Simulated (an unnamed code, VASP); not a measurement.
# SnGe: VASP beside the unnamed code, part 3 of 3

Wanted: the spread between two codes on one cell, functional and k mesh. The cell is taken from a series of runs on this material, whose earlier steps may have relaxed, scaled, displaced or heated it; both programs get it as it stands.

VASP 6.6.1 and the unnamed code.

So far: The starting structure; the unnamed code: zone-centre phonons, PBEsol; VASP: zone-centre phonons, PBEsol; Comparison.

### Step 5. VASP: zone-centre phonons, PBEsol

Level of this step: PBEsol; plane waves and PAW (Ge_d, Sn_d) (VASP).

Second derivatives magnify differences that forces hide, and they need a tight electronic threshold. The cell compared in this pair holds 405.04 Å³, against 400.99 Å³ for the pair before.

Contents of INCAR:

```
SYSTEM = SnGe
PREC = Accurate
ENCUT = 500
EDIFF = 1E-08
NELM = 120
ISMEAR = 0
SIGMA = 0.01
LREAL = .FALSE.
ALGO = Normal
GGA = PS
NBANDS = 20
LORBIT = 11
LWAVE = .FALSE.
LCHARG = .FALSE.
ISIF = 2
IBRION = 8
LASPH = .TRUE.
GGA_COMPAT = .FALSE.
EFERMI = MIDGAP
NELMDL = -8
KPAR = 2
```

Contents of POSCAR:

```
SnGe
1.0
    4.2995433708      0.0000000000      0.0000000000
   -2.1497716854      3.7235137838      0.0000000000
    0.0000000000      0.0000000000     25.3000000000
Ge Sn
1 1
Direct
    0.3333333333      0.6666666667      0.4100368925
    0.6666666666      0.3333333334      0.3804769415
```

Contents of KPOINTS:

```
Automatic mesh
0
Gamma
9 9 1
0 0 0
```

Potentials, in the order of the species: Ge_d and Sn_d (PBE family, release 64).

Started as:

```sh
> mpirun -np 2 vasp_std
```

Numbers of over 12 decimals in the logs are rounded to 6 here.

What it wrote:

```text
[banner, memory and clock lines left out]
running    2 mpi-ranks, on    1 nodes
[...]
[... a notice as in an earlier step ...]

 LDA part: xc-table for (Slater+PW92), standard interpolation
 POSCAR, INCAR and KPOINTS ok, starting setup
[...]
entering main loop
       N       E                     dE             d eps       ncg     rms          rms(c)
DAV:   1     0.162085416153E+03    0.16209E+03   -0.12964E+04   576   0.117E+03
DAV:   2     0.732273531006E+01   -0.15476E+03   -0.15070E+03   588   0.258E+02
DAV:   3    -0.765394936247E+01   -0.14977E+02   -0.14944E+02   652   0.105E+02
DAV:   4    -0.822746499064E+01   -0.57352E+00   -0.57304E+00   576   0.245E+01
[...]
DAV:  26    -0.801634786471E+01   -0.10969E-06   -0.87703E-10   448   0.195E-04    0.902E-06
DAV:  27    -0.801634788727E+01   -0.22566E-07    0.52218E-10   460   0.122E-04    0.563E-06
DAV:  28    -0.801634789393E+01   -0.66575E-08    0.69723E-10   404   0.851E-05
   1 F= -.80163479E+01 E0= -.80163479E+01  d E =-.276821E-54
[...]
RMM:  18    -0.219805344264E+00    0.28550E-07   -0.11145E-07  3591   0.126E-04    0.145E-05
RMM:  19    -0.219805292320E+00    0.51944E-07   -0.51664E-08  3554   0.106E-04    0.157E-06
RMM:  20    -0.219805296189E+00   -0.38689E-08   -0.41994E-08  3498   0.950E-05    0.161E-06
 first order change of Fermi-energy  -0.10755E-03
 force on displaced ion       2 direction 1 :  -9.182  -0.055   0.000
 Linear response progress:
  Degree of freedom:   4/  4
       N       E                     dE             d eps       ncg     rms          rms(c)
RMM:   1    -0.229601685373E+00   -0.22960E+00    0.81909E-01   551   0.106E+01
RMM:   2    -0.236978432587E+00   -0.73767E-02   -0.22605E-02   912   0.103E+00    0.714E-02
RMM:   3    -0.237083500982E+00   -0.10507E-03   -0.25737E-03   971   0.437E-01    0.277E-02
RMM:   4    -0.237018753710E+00    0.64747E-04   -0.58802E-04   942   0.207E-01    0.177E-02
[...]
RMM:  18    -0.237037957977E+00   -0.94210E-07   -0.19582E-08  1003   0.121E-04    0.222E-06
RMM:  19    -0.237037940377E+00    0.17600E-07   -0.20740E-08  1003   0.964E-05    0.200E-06
RMM:  20    -0.237037939302E+00    0.10750E-08   -0.19448E-08   993   0.940E-05    0.912E-07
 first order change of Fermi-energy   0.36991E+00
 force on displaced ion       2 direction 3 :   0.000   0.000  -3.364
 Linear response finished
```

OUTCAR, selected parts (step 5):

```text
  Total       -0.0350782     -0.0350782     -0.0248005     -0.0000000      0.0000000      0.0000000
  in kB       -0.1387560     -0.1387560     -0.0981014     -0.0000000      0.0000000      0.0000000
  external PRESSURE =      -0.1252044 kB  Pullay stress =       0.0000000 kB

 POSITION                                       TOTAL-FORCE (eV/Angst)
 -----------------------------------------------------------------------------------
     -0.00000      2.48234     10.37393         0.000000     -0.000000     -0.000536
      2.14977      1.24117      9.62607        -0.000000      0.000000      0.000536
 -----------------------------------------------------------------------------------
    total drift:                                0.000004     -0.000002     -0.000284

[... 2 further parts left out ...]
```

### Step 6. The unnamed code: zone-centre phonons, PBEsol

The same cell, functional, mesh and smearing now go to the unnamed code, which takes its cutoff from its data sets.

The cell is taken from a series of runs on this material, whose earlier steps may have relaxed, scaled, displaced or heated it; both programs get it as it stands.

Contents of input.yaml:

```yaml
crystal:
  lattice:
    - [4.2995433708, 0.0, 0.0]
    - [-2.1497716854, 3.7235137838, 0.0]
    - [0.0, 0.0, 25.3]
  atoms:
    - { symbol: Ge, position: [0.3333333333, 0.6666666667, 0.4100368925] }
    - { symbol: Sn, position: [0.6666666667, 0.3333333333, 0.3804769415] }
  periodic: [true, true, false]
kpoints:
  mp_grid: { grid: [9, 9, 1] }
hamiltonian:
  xc: pbesol
  pseudopotentials: { kind: paw, paw: { folder: soft_1 }, xc_functional: pbe }
scf:
  occupations: { method: gaussian, width: 0.01 }
output:
  eigenvalues: true
phonons:
  method: dfpt
```

Started as:

```sh
> dft run input.yaml --threads 4 --pin off --max-ram 16384MiB --backend cpu --events-out ev --progress --plain --runs-dir out
```

What it wrote:

```text
[...]
Crystal: 2 atoms, lattice volume = 405.038 Å³
Basis set: ecut = 420 eV, 7903 PW (Γ), exchange–correlation on 60×60×360 points (8 copies of the dense FFT grid, shifted against one another)
Bands: 18, of which v1, the nominal top of the filled ones, is band 14 counted from 1 (13 counted from 0)
Symmetry: 6 space group operations
k-points: 25 of 81 (irreducible under 2 space group operations, time reversal used)
[...]
k-point 2: bands = [... 10 lower, -14.3525, -8.6722, -6.3243, -5.4665, -2.7005, -2.1622, -0.3012, 0.3112]
  k-point 24: bands = [... 10 lower, -13.4579, -10.3598, -6.9733, -5.6376, -3.1421, -0.6374, -0.2294, 0.5343]
[...]
ASR residual: 6.466e-5 → 0.000e0 eV/Å²; symmetrization residual: 1.856e-5 eV/Å²
  ASR residual per site (eV/Å²): 3.08e-5 6.47e-5
  Γ frequencies (cm⁻¹): 0.00 0.00 0.00 142.59 235.22 235.22
[...]
[key lines of the parts left out:]
SCF converged after 11 iterations
Free energy (F): -10202.176143 eV
Fermi energy:    -4.412238 eV
```

It took 26 s on 4 threads of Arm Neoverse V1, shared host; peak memory 1.2 GiB.

### Step 7. Differences

Compared:

| quantity | unnamed code | VASP | difference |
| --- | --- | --- | --- |
| optical mode 1 (cm⁻¹) | 142.6 | 142.1 | +0.32 % |
| optical mode 2 to 3 (cm⁻¹) | 235.2 | 234.9 | +0.12 % |

Modes are paired by rising frequency and degeneracy, not by their patterns, so a pair may still set unlike modes beside each other.

### Step 8. VASP: zone-centre phonons, PBEsol

Second derivatives magnify differences that forces hide, and they need a tight electronic threshold. The cell compared in this pair holds 409.09 Å³, against 405.04 Å³ for the pair before.

INCAR is that of step 5.

Contents of POSCAR:

```
SnGe
1.0
    4.3425388045      0.0000000000      0.0000000000
   -2.1712694023      3.7235137838      0.0000000000
    0.0000000000      0.0000000000     25.3000000000
Ge Sn
1 1
Direct
    0.3328070078      0.6656140156      0.4098551436
    0.6671929922      0.3343859844      0.3806586904
```

KPOINTS is that of step 5.

Started as:

```sh
> mpirun -np 2 vasp_std
```

What it wrote:

```text
[... set-up lines as in an earlier step ...]
 entering main loop
       N       E                     dE             d eps       ncg     rms          rms(c)
DAV:   1     0.162533389488E+03    0.16253E+03   -0.13117E+04  1200   0.118E+03
DAV:   2     0.803782734838E+01   -0.15450E+03   -0.15150E+03  1164   0.259E+02
DAV:   3    -0.773625812863E+01   -0.15774E+02   -0.15741E+02  1412   0.106E+02
DAV:   4    -0.822672286019E+01   -0.49046E+00   -0.49004E+00  1216   0.231E+01
[...]
DAV:  26    -0.801426552693E+01   -0.10715E-06   -0.83035E-10   932   0.174E-04    0.797E-06
DAV:  27    -0.801426554919E+01   -0.22263E-07    0.55624E-10  1000   0.103E-04    0.482E-06
DAV:  28    -0.801426555502E+01   -0.58308E-08    0.71494E-10   808   0.729E-05
   1 F= -.80142656E+01 E0= -.80142656E+01  d E =-.478626E-53
 Linear response reoptimize wavefunctions to high precision
DAV:   1    -0.801426556039E+01   -0.53660E-08    0.73606E-10   888   0.515E-05
DAV:   2    -0.801426556032E+01    0.67303E-10    0.79447E-10   800   0.309E-05
 Linear response DOF=           6
 Linear response progress:
[...]
RMM:  18    -0.219789963010E+00    0.20951E-07   -0.97968E-09  2008   0.681E-05    0.448E-05
RMM:  19    -0.219789985083E+00   -0.22073E-07   -0.58993E-09  1949   0.511E-05    0.428E-05
RMM:  20    -0.219789976972E+00    0.81118E-08    0.24324E-09  2000   0.440E-05    0.414E-05
 first order change of Fermi-energy   0.63818E-02
 force on displaced ion       2 direction 2 :   0.000  -8.956   0.051
 Linear response progress:
  Degree of freedom:   6/  6
       N       E                     dE             d eps       ncg     rms          rms(c)
RMM:   1    -0.229358220439E+00   -0.22936E+00    0.81549E-01  1138   0.106E+01
RMM:   2    -0.236739745670E+00   -0.73815E-02   -0.22506E-02  1902   0.102E+00    0.699E-02
RMM:   3    -0.236840971014E+00   -0.10123E-03   -0.25435E-03  2064   0.430E-01    0.271E-02
RMM:   4    -0.236773647036E+00    0.67324E-04   -0.55181E-04  1971   0.199E-01    0.172E-02
[...]
RMM:  18    -0.236788052257E+00   -0.91606E-07   -0.23039E-09  2025   0.827E-05    0.258E-06
RMM:  19    -0.236788031402E+00    0.20855E-07   -0.43893E-10  1959   0.496E-05    0.181E-06
RMM:  20    -0.236788035974E+00   -0.45717E-08   -0.14684E-09  2043   0.515E-05    0.611E-07
 first order change of Fermi-energy   0.36940E+00
 force on displaced ion       2 direction 3 :  -0.000   0.051  -3.304
 Linear response finished
```

From OUTCAR (step 8):

```text
  Total       -0.4293069     -0.1849436     -0.0243234      0.0000000      0.0002836     -0.0000000
  in kB       -1.6813619     -0.7243239     -0.0952616      0.0000000      0.0011107     -0.0000000
  external PRESSURE =      -0.8336491 kB  Pullay stress =       0.0000000 kB

 POSITION                                       TOTAL-FORCE (eV/Angst)
 -----------------------------------------------------------------------------------
     -0.00000      2.47842     10.36934        -0.000000      0.001127      0.000810
      2.17127      1.24509      9.63066         0.000000     -0.001127     -0.000810
 -----------------------------------------------------------------------------------
    total drift:                                0.000003      0.000867     -0.000689

[... 1 part as in an earlier step ...]

[... 1 further part left out ...]
```

### Step 9. The unnamed code: zone-centre phonons, PBEsol

The same cell, functional, mesh and smearing now go to the unnamed code, which takes its cutoff from its data sets.

The cell is taken from a series of runs on this material, whose earlier steps may have relaxed, scaled, displaced or heated it; both programs get it as it stands.

input.yaml, the sections that differ from step 6:

```yaml
crystal:
  lattice:
    - [4.3425388045, 0.0, 0.0]
    - [-2.1712694023, 3.7235137838, 0.0]
    - [0.0, 0.0, 25.3]
  atoms:
    - { symbol: Ge, position: [0.3328070078, 0.6656140156, 0.4098551436] }
    - { symbol: Sn, position: [0.6671929922, 0.3343859844, 0.3806586904] }
  periodic: [true, true, false]
# kpoints, hamiltonian, scf, output, phonons: as in step 6
```

Started as:

```sh
> dft run input.yaml --threads 4 --pin off --max-ram 16384MiB --backend cpu --events-out ev --progress --plain --runs-dir out
```

What it wrote:

```text
[...]
Crystal: 2 atoms, lattice volume = 409.088 Å³
Basis set: ecut = 420 eV, 8007 PW (Γ), exchange–correlation on 60×60×360 points (8 copies of the dense FFT grid, shifted against one another)
Bands: 18, of which v1, the nominal top of the filled ones, is band 14 counted from 1 (13 counted from 0)
Symmetry: 2 space group operations
k-points: 25 of 81 (time reversal used)
[...]
k-point 2: bands = [... 10 lower, -14.3195, -8.6843, -6.2990, -5.5469, -2.8115, -2.1637, -0.3317, 0.3096]
  k-point 24: bands = [... 10 lower, -13.4562, -10.3800, -6.9656, -5.6298, -3.1528, -0.6674, -0.2295, 0.5212]
[...]
ASR residual: 5.582e-5 → 0.000e0 eV/Å²; symmetrization residual: 1.863e-5 eV/Å²
  ASR residual per site (eV/Å²): 2.08e-5 5.58e-5
  Γ frequencies (cm⁻¹): 0.00 0.00 0.00 141.53 231.19 232.23
[...]
[key lines of the parts left out:]
SCF converged after 13 iterations
Free energy (F): -10202.174184 eV
Fermi energy:    -4.411901 eV
```

Run time: 42 s. Hardware: 4 threads of Arm Neoverse V1, shared host; peak memory 1.2 GiB.

### Step 10. Side by side

Both answers:

| quantity | unnamed code | VASP | difference |
| --- | --- | --- | --- |
| optical mode 1 (cm⁻¹) | 141.5 | 140.8 | +0.50 % |
| optical mode 2 (cm⁻¹) | 231.2 | 231.3 | -0.05 % |
| optical mode 3 (cm⁻¹) | 232.2 | 232.0 | +0.08 % |

Modes are paired by rising frequency and degeneracy, not by their patterns, so a pair may still set unlike modes beside each other.

### Step 11. What came out

```
r.m.s. difference of the optical zone-centre modes, each program's sorted by frequency (zone-centre phonons, PBEsol) : 0.58 cm⁻¹
r.m.s. difference of the optical zone-centre modes, each program's sorted by frequency (zone-centre phonons, PBEsol) : 0.35 cm⁻¹
r.m.s. difference of the optical zone-centre modes, each program's sorted by frequency (zone-centre phonons, PBEsol) : 0.42 cm⁻¹
```

The r.m.s. difference of the optical zone-centre modes, each program's sorted by frequency is 0.58 cm⁻¹ (zone-centre phonons, PBEsol). How closely two codes agree says nothing of how well the functional describes the real material.

[Lines on the potential files, build, host, timing and source positions are cut from VASP's logs without a mark.]

[Logs are printed without paths, hosts, clocks, repeated set-up lines and the standing remarks that a program may print on its own settings, such as how far it seeks lower states.]

[Hosts, paths, dates, database ids (printed as entryN), source tags and the programs' standing remarks are cut or masked in the printed files.]
